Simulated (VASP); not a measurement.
# Cr (Chromium): structure and properties in VASP

What structure does Cr (Chromium) take at this level, and what are its properties? The steps: magnetic order: ferromagnetic, magnetic order: antiferromagnetic, q = (0, 0, 1/2), magnetic order: antiferromagnetic, q = (1/2, 1/2, 1/2), the orders side by side, full relaxation (optB86b-vdW), second relaxation, single point with fields (optB86b-vdW), bands along the symmetry lines (optB86b-vdW), total and projected DOS (optB86b-vdW), independent-particle dielectric function (optB86b-vdW) and vibrations at Γ (optB86b-vdW). Left out of this account: 1 further run (relaxation: a spoilt try). The start is a cell from a database of measured crystal structures.

Method: optB86b-vdW, spin-polarised from a ferromagnetic start (one magnetic atom a cell); plane waves and PAW (Cr_pv), in the first sound run; inputs show where later runs differ, in VASP 6.6.1.

### Step 1. Starting point

Symmetry: Im-3m, No. 229, cubic system. The conventional cell has a = 2.884 Å, b = 2.884 Å, c = 2.884 Å, α = 90.00°, β = 90.00°, γ = 90.00°. Nearest to Cr lie 8 Cr at 2.50 Å.

### Step 2. Magnetic order: ferromagnetic

The properties of a magnet depend on its order, so a few collinear patterns are compared first on the cell as listed, beginning with all moments parallel. optB86b-vdW pairs nonlocal correlation with a less repulsive exchange of B86b form. LUSE_VDW switches on a nonlocal correlation term for dispersion.

Input file INCAR:

```
SYSTEM = Cr
PREC = Accurate
ENCUT = 400
EDIFF = 1E-06
NELM = 100
ISMEAR = 1
SIGMA = 0.2
LREAL = .FALSE.
ALGO = Normal
GGA = MK
AGGAC = 0
LUSE_VDW = .TRUE.
PARAM1 = 0.1234
PARAM2 = 1
LASPH = .TRUE.
NBANDS = 14
ISPIN = 2
MAGMOM = 3
LMAXMIX = 4
LORBIT = 11
LWAVE = .FALSE.
LCHARG = .FALSE.
KPAR = 4
ISIF = 2
```

Input file POSCAR:

```
Cr
1.0
   -1.4419500000      1.4419500000      1.4419500000
    1.4419500000     -1.4419500000      1.4419500000
    1.4419500000      1.4419500000     -1.4419500000
Cr
1
Direct
    0.0000000000      0.0000000000      0.0000000000
```

Input file KPOINTS:

```
Automatic mesh
0
Gamma
11 11 11
0 0 0
```

Potentials, in the order of the species: Cr_pv (PBE family, release 64).

Command:

```bash
> mpirun -np 4 vasp_std
```

Log:

```text
[banner, memory and clock lines left out]
running    4 mpi-ranks, on    1 nodes
 distrk:  each k-point on    1 cores,    4 groups
 distr:  one band on    1 cores,    1 groups

 POSCAR found type information on POSCAR Cr
 POSCAR found :  1 types and       1 ions
|                                                                             |
|               ----> ADVICE to this user running VASP <----                  |
|                                                                             |
|     You have switched on vdW-DFT.                                           |
|     This routine was written and supplied by Jiri Klimes. We recommend      |
|     that you carefully read and cite the following publications:            |
|       J. Klimes, D.R. Bowler, A. Michelides                                 |
|          J. Phys.: Cond Matt. 22 022201 (2010)                              |
|       J. Klimes, D.R. Bowler, A. Michelides                                 |
|          Phys. Rev. B. 83, 195131 (2011)                                    |
|     and references therein.                                                 |
|                                                                             |

|                                                                             |
|               ----> ADVICE to this user running VASP <----                  |
|                                                                             |
|     You enforced a specific xc type in the INCAR file but a different       |
|     [... a line on the potential file left out ...]
|     I HOPE YOU KNOW WHAT YOU ARE DOING!                                     |
|                                                                             |

 LDA part: xc-table for (Slater+PW92), standard interpolation
 POSCAR, INCAR and KPOINTS ok, starting setup
 FFT: planning ... GRIDC
 FFT: planning ... GRID_SOFT
 FFT: planning ... GRID
 WAVECAR not read
 entering main loop
       N       E                     dE             d eps       ncg     rms          rms(c)
DAV:   1     0.711951065711E+02    0.71195E+02   -0.56138E+03  3234   0.805E+02
DAV:   2    -0.587901913092E+01   -0.77074E+02   -0.74016E+02  3328   0.238E+02
DAV:   3    -0.695061605664E+01   -0.10716E+01   -0.10698E+01  3412   0.328E+01
DAV:   4    -0.695501139497E+01   -0.43953E-02   -0.43953E-02  3484   0.206E+00
DAV:   5    -0.695505039954E+01   -0.39005E-04   -0.39004E-04  3454   0.176E-01    0.183E+01
DAV:   6    -0.663811342436E+01    0.31694E+00   -0.29591E+00  3178   0.297E+01    0.399E+00
DAV:   7    -0.668218150597E+01   -0.44068E-01   -0.14011E-01  3202   0.320E+00    0.220E+00
DAV:   8    -0.668580348633E+01   -0.36220E-02   -0.60034E-03  3280   0.912E-01    0.940E-01
DAV:   9    -0.668228665252E+01    0.35168E-02   -0.21893E-03  3238   0.549E-01    0.233E-01
DAV:  10    -0.668269545996E+01   -0.40881E-03   -0.47058E-04  3172   0.174E-01    0.381E-02
DAV:  11    -0.668270361394E+01   -0.81540E-05   -0.13230E-05  3370   0.317E-02    0.176E-02
DAV:  12    -0.668270232586E+01    0.12881E-05   -0.31997E-06  3160   0.136E-02    0.391E-03
DAV:  13    -0.668270163022E+01    0.69564E-06   -0.37959E-07  1886   0.520E-03
   1 F= -.66827016E+01 E0= -.66818254E+01  d E =-.262861E-02  mag=     0.0002
```

The job ended after 8.6 s (4 MPI ranks of Intel Xeon 6975P-C (Granite Rapids), shared host; peak memory 0.8 GiB; 29 s of CPU time).

Lines that name or quote the potential files are left out of all logs, and their timing lines are given in words.

Parts of OUTCAR (step 2):

```text
ion  position               nearest neighbor table
   1  0.000  0.000  0.000-

  LATTYP: Found a body centered cubic cell.
 ALAT       =     2.8839000000

 Subroutine GETGRP returns: Found 48 space group operations
 (whereof 48 operations were pure point group operations)

The static configuration has the point symmetry O_h .

 Found     56 irreducible k-points:

   k-points           NKPTS =     56   k-points in BZ     NKDIM =     56   number of bands    NBANDS=     14

   dimension x,y,z NGX =    16 NGY =   16 NGZ =   16
   dimension x,y,z NGXF=    32 NGYF=   32 NGZF=   32

   ENCUT  =  400.0 eV  29.40 Ry    5.42 a.u.   4.07  4.07  4.07*2*pi/ulx,y,z

   NELECT =      12.0000    total number of electrons

 k-points in reciprocal lattice and weights: Automatic mesh
   0.00000000  0.00000000  0.00000000       0.001
   0.09090909  0.00000000  0.00000000       0.009
   0.18181818  0.00000000  0.00000000       0.009
   0.27272727  0.00000000  0.00000000       0.009
   0.36363636  0.00000000  0.00000000       0.009
   0.45454545  0.00000000  0.00000000       0.009
   0.09090909  0.09090909  0.00000000       0.018
   0.18181818  0.09090909 -0.00000000       0.036
   0.27272727  0.09090909  0.00000000       0.036
[...]
-0.45454545 -0.45454545  0.36363636       0.006
  -0.45454545  0.45454545  0.45454545       0.005

 average (electrostatic) potential at core
       1 -66.3316

 E-fermi :  10.3023

 spin component 1
 k-point     1 :       0.0000    0.0000    0.0000
  band No.  band energies     occupation
    ...
      3     -32.3445      1.00000
      4       2.6405      1.00000
      5       9.4458      1.00000
      6       9.4458      1.00000
      7       9.4459      1.00000
      8      11.4193     -0.00000
      9      11.4193     -0.00000
     10      17.3445      0.00000
     11      32.3878      0.00000
     12      32.3878      0.00000
    ...

 k-point     2 :       0.0909    0.0000    0.0000
  band No.  band energies     occupation
    ...
      3     -32.3445      1.00000
      4       2.9892      1.00000
      5       9.3168      1.00000
      6       9.4207      1.00000
      7       9.6781      1.00005
      8      11.2837     -0.00000
      9      11.4292     -0.00000
     10      17.3448      0.00000
     11      31.5009      0.00000
     12      32.2317      0.00000
    ...

 k-point     3 :       0.1818    0.0000    0.0000
  band No.  band energies     occupation
    ...
      2     -32.4210      1.00000
      3     -32.3453      1.00000
      4       3.9528      1.00000
      5       8.9825      1.00000
      6       9.2782      1.00000
      7      10.3312      0.37904
      8      11.0940     -0.00000
      9      11.4674     -0.00000
     10      17.3447      0.00000
     11      29.1263      0.00000
    ...

 k-point     4 :       0.2727    0.0000    0.0000
  band No.  band energies     occupation
    ...
      2     -32.4937      1.00000
      3     -32.3458      1.00000
      4       5.1979      1.00000
      5       8.5710      1.00000
      6       9.1677      1.00000
      7      11.1337     -0.00000
      8      11.2723     -0.00000
      9      11.5453     -0.00000
     10      17.3447      0.00000
     11      25.8825      0.00000
    ...

 k-point     5 :       0.3636    0.0000    0.0000
  band No.  band energies     occupation
    ...
      2     -32.5599      1.00000
      3     -32.3470      1.00000
      4       5.9726      1.00000
      5       8.2149      1.00000
      6       9.8432      1.00275
      7      11.3161     -0.00000
      8      11.6463     -0.00000
      9      12.2528     -0.00000
     10      17.3442      0.00000
     11      22.5805      0.00000
    ...

 k-point     6 :       0.4545    0.0000    0.0000
  band No.  band energies     occupation
      1     -33.1472      1.00000
      2     -32.5987      1.00000
      3     -32.3478      1.00000
      4       6.0902      1.00000
      5       8.0122      1.00000
      6      11.1026     -0.00000
      7      11.4475     -0.00000
      8      11.7214     -0.00000
      9      12.9085     -0.00000
     10      17.3434      0.00000
    ...

Total vdW correction in eV:      1.8573869

  Total       -1.1801637     -1.1801637     -1.1801637     -0.0000000      0.0000000     -0.0000000
  in kB     -157.6675188   -157.6675188   -157.6675188     -0.0000000      0.0000000     -0.0000000
  external PRESSURE =    -157.6675188 kB  Pullay stress =       0.0000000 kB

  energy-cutoff  :      400.00
  volume of cell :       11.99
      direct lattice vectors                 reciprocal lattice vectors
    -1.441950000  1.441950000  1.441950000     0.000000000  0.346752661  0.346752661
     1.441950000 -1.441950000  1.441950000     0.346752661  0.000000000  0.346752661
     1.441950000  1.441950000 -1.441950000     0.346752661  0.346752661  0.000000000

 POSITION                                       TOTAL-FORCE (eV/Angst)
 -----------------------------------------------------------------------------------
      0.00000      0.00000      0.00000        -0.000000     -0.000000      0.000000
 -----------------------------------------------------------------------------------
    total drift:                                0.000000      0.000000     -0.000000

  FREE ENERGIE OF THE ION-ELECTRON SYSTEM (eV)
  ---------------------------------------------------
  free  energy   TOTEN  =        -6.6827016302 eV

  energy  without entropy=       -6.6800730166  energy(sigma->0) =       -6.68182543

Total vdW correction in eV:      1.8573925

 total charge
# of ion       s       p       d       tot
------------------------------------------
    1        0.411   6.382   4.185  10.978

 magnetization (x)
# of ion       s       p       d       tot
------------------------------------------
    1        0.000  -0.000   0.000   0.000

[... 6 further parts left out ...]
```

The k-mesh is coarse for a metal. The PAW data sets were made with PBE, which is usual practice but a small mismatch for other functionals. At this level the cell is under a tension of 15.8 GPa, so at these settings it is away from equilibrium.

This step gave:

```yaml
scf_cycles: 13
electrons: 12
bands: 14
irreducible_k_points: 56
symmetry_operations: 48
free_energy_toten: -6.683 eV
energy_at_zero_smearing: -6.682 eV
fermi_energy: 10.30 eV
pressure: -15.77 GPa
metallic: yes
```

The spin moment in the PAW sphere vanishes on all atoms.

The moments fall under 0.1 μB, and the mesh shows no gap.

### Step 3. Magnetic order: antiferromagnetic, q = (0, 0, 1/2)

This step: optB86b-vdW, spin-polarised from an antiferromagnetic start; plane waves and PAW (Cr_pv) (VASP 6.6.1).

System of this step: Cr (Chromium). The structure is cubic, space group Im-3m (No. 229). Conventional cell: a = 2.884 Å, b = 2.884 Å, c = 2.884 Å, α = 90.00°, β = 90.00°, γ = 90.00°. Nearest to Cr lie 8 Cr at 2.50 Å.

Next, a pattern with opposite moments, which needs a doubled cell; q is given in the reciprocal vectors of the primitive cell.

INCAR, as its differences from that of step 2:

```diff
@@ -15,5 +15,5 @@
 LASPH = .TRUE.
-NBANDS = 14
+NBANDS = 19
 ISPIN = 2
-MAGMOM = 3
+MAGMOM = 3 -3
 LMAXMIX = 4
```

Input file POSCAR:

```
Cr
1.0
   -1.4419500000      1.4419500000      1.4419500000
    1.4419500000     -1.4419500000      1.4419500000
    2.8839000000      2.8839000000     -2.8839000000
Cr
2
Direct
    0.0000000000      0.0000000000      0.0000000000
    0.0000000000      0.0000000000      0.5000000000
```

KPOINTS is that of step 2.

Command:

```bash
> mpirun -np 4 vasp_std
```

Log:

```text
[banner, memory and clock lines left out]
running    4 mpi-ranks, on    1 nodes
 distrk:  each k-point on    1 cores,    4 groups
 distr:  one band on    1 cores,    1 groups

 POSCAR found type information on POSCAR Cr
 POSCAR found :  1 types and       2 ions
 [... a notice as in an earlier step ...]

 [... a notice as in an earlier step ...]

 LDA part: xc-table for (Slater+PW92), standard interpolation
 POSCAR, INCAR and KPOINTS ok, starting setup
 FFT: planning ... GRIDC
 FFT: planning ... GRID_SOFT
 FFT: planning ... GRID
 WAVECAR not read
 entering main loop
       N       E                     dE             d eps       ncg     rms          rms(c)
DAV:   1     0.216230385080E+03    0.21623E+03   -0.12117E+04 16568   0.129E+03
DAV:   2    -0.776960217268E+01   -0.22400E+03   -0.21907E+03 16604   0.398E+02
DAV:   3    -0.148401682444E+02   -0.70706E+01   -0.69793E+01 17649   0.854E+01
DAV:   4    -0.149488545857E+02   -0.10869E+00   -0.10838E+00 22175   0.954E+00
DAV:   5    -0.149508157086E+02   -0.19611E-02   -0.19506E-02 18346   0.120E+00    0.228E+01
DAV:   6    -0.129856165831E+02    0.19652E+01   -0.16580E+01 16844   0.436E+01    0.757E+00
DAV:   7    -0.133218935335E+02   -0.33628E+00   -0.10164E+00 17226   0.727E+00    0.468E+00
DAV:   8    -0.133521491585E+02   -0.30256E-01   -0.80884E-02 19841   0.243E+00    0.177E+00
DAV:   9    -0.133704839336E+02   -0.18335E-01   -0.28734E-01 20115   0.420E+00    0.402E-01
DAV:  10    -0.133732253461E+02   -0.27414E-02   -0.24049E-02 17488   0.101E+00    0.125E-01
DAV:  11    -0.133733058287E+02   -0.80483E-04   -0.75064E-04 20996   0.256E-01    0.522E-02
DAV:  12    -0.133732960846E+02    0.97441E-05   -0.38951E-05 22167   0.489E-02    0.244E-02
DAV:  13    -0.133732922730E+02    0.38116E-05   -0.38094E-06 18358   0.209E-02    0.108E-02
DAV:  14    -0.133732915497E+02    0.72333E-06   -0.62184E-07 10221   0.102E-02
   1 F= -.13373292E+02 E0= -.13372338E+02  d E =-.285954E-02  mag=    -0.0000
```

Wall time 22 s (4 MPI ranks); peak memory 1.2 GiB; 78 s of CPU time.

From OUTCAR (step 3):

```text
  LATTYP: Found a base centered orthorhombic cell.
 ALAT       =     2.8839000000
 B/A-ratio  =     1.4142135624
 C/A-ratio  =     1.4142135624

 Subroutine GETGRP returns: Found  8 space group operations
 (whereof  8 operations were pure point group operations)

The static configuration has the point symmetry D_2h.

 Found    216 irreducible k-points:

   k-points           NKPTS =    216   k-points in BZ     NKDIM =    216   number of bands    NBANDS=     19

   dimension x,y,z NGX =    16 NGY =   16 NGZ =   36
   dimension x,y,z NGXF=    32 NGYF=   32 NGZF=   72

   ENCUT  =  400.0 eV  29.40 Ry    5.42 a.u.   4.07  4.07  8.15*2*pi/ulx,y,z

   NELECT =      24.0000    total number of electrons

 E-fermi :  10.3156

 spin component 1
 k-point     1 :       0.0000    0.0000    0.0000
  band No.  band energies     occupation
    ...
      8       6.0872      1.00000
      9       7.9869      1.00000
     10       9.4432      1.00000
     11       9.4436      1.00000
     12       9.4472      1.00000
     13      11.4047     -0.00000
     14      11.4108     -0.00000
     15      11.4164     -0.00000
     16      11.4189     -0.00000
     17      11.7292     -0.00000
    ...

 k-point     2 :       0.0909    0.0000    0.0000
  band No.  band energies     occupation
    ...
      9       8.0468      1.00000
     10       9.3153      1.00000
     11       9.4200      1.00000
     12       9.6766      1.00003
     13      10.3008      0.56260
     14      11.2814     -0.00000
     15      11.3618     -0.00000
     16      11.4281     -0.00000
     17      11.9930     -0.00000
     18      13.6383     -0.00000
    ...

 k-point     3 :       0.1818    0.0000    0.0000
  band No.  band energies     occupation
    ...
      8       6.8213      1.00000
      9       8.1209      1.00000
     10       8.9811      1.00000
     11       9.1158      1.00000
     12       9.2774      1.00000
     13      10.3296      0.44096
     14      11.0919     -0.00000
     15      11.2514     -0.00000
     16      11.4663     -0.00000
     17      11.8952     -0.00000
    ...

 k-point     4 :       0.2727    0.0000    0.0000
  band No.  band energies     occupation
    ...
      8       7.0795      1.00000
      9       8.0701      1.00000
     10       8.5696      1.00000
     11       8.8004      1.00000
     12       9.1669      1.00000
     13      11.1318     -0.00000
     14      11.2126     -0.00000
     15      11.2706     -0.00000
     16      11.5443     -0.00000
     17      11.8608     -0.00000
    ...

Total vdW correction in eV:      3.7145764

  Total       -2.3990622     -2.3990622     -2.3578527      0.0270886      0.0000000      0.0000000
  in kB     -160.2549665   -160.2549665   -157.5022157      1.8094903      0.0000000      0.0000000
  external PRESSURE =    -159.3373829 kB  Pullay stress =       0.0000000 kB

  energy-cutoff  :      400.00
  volume of cell :       23.99
      direct lattice vectors                 reciprocal lattice vectors
    -1.441950000  1.441950000  1.441950000     0.000000000  0.346752661  0.346752661
     1.441950000 -1.441950000  1.441950000     0.346752661  0.000000000  0.346752661
     2.883900000  2.883900000 -2.883900000     0.173376331  0.173376331  0.000000000

 POSITION                                       TOTAL-FORCE (eV/Angst)
 -----------------------------------------------------------------------------------
      0.00000      0.00000      0.00000        -0.000000     -0.000000      0.000000
      1.44195      1.44195     -1.44195         0.000000      0.000000     -0.000000
 -----------------------------------------------------------------------------------
    total drift:                                0.000000      0.000000     -0.000000

  FREE ENERGIE OF THE ION-ELECTRON SYSTEM (eV)
  ---------------------------------------------------
  free  energy   TOTEN  =       -13.3732915497 eV

  energy  without entropy=      -13.3704320058  energy(sigma->0) =      -13.37233837

Total vdW correction in eV:      3.7145836

 total charge
# of ion       s       p       d       tot
------------------------------------------
    1        0.411   6.382   4.185  10.978
    2        0.411   6.382   4.185  10.978
--------------------------------------------------
tot          0.822  12.764   8.369  21.955

 magnetization (x)
# of ion       s       p       d       tot
------------------------------------------
    1       -0.000   0.000  -0.000  -0.000
    2        0.000  -0.000   0.000   0.000
--------------------------------------------------
tot          0.000   0.000   0.000   0.000

[... 6 further parts left out ...]
```

At this level the cell is under a tension of 15.9 GPa, so at these settings it is away from equilibrium.

This step gave:

| Quantity | Value |
| --- | --- |
| SCF cycles | 14 |
| electrons | 24 |
| bands | 19 |
| irreducible k-points | 216 |
| symmetry operations | 8 |
| free energy (TOTEN) | -13.37 eV |
| energy at zero smearing | -13.37 eV |
| Fermi energy | 10.32 eV |
| pressure | -15.93 GPa |

The spin moment in the PAW sphere vanishes on all atoms.

The energy lies -4.3 meV an atom from the first pattern, a difference of sampling, since both runs hold the same state. The moments fall under 0.1 μB, and the mesh shows no gap.

(Continued in part 2 of 6.)

[Lines on the potential files, build, host, timing and source positions are cut from VASP's logs without a mark.]

[Logs are printed without paths, hosts, clocks, repeated set-up lines and the standing remarks that a program may print on its own settings, such as how far it seeks lower states.]

[Hosts, paths, dates, database ids (printed as entryN), source tags and the programs' standing remarks are cut or masked in the printed files.]

[A measured line is paired with the nearest computed mode of its activity, which favours agreement.]

[In band tables of VASP the shares of atoms and orbitals are scaled to a sum of 1 inside the atoms' spheres.]
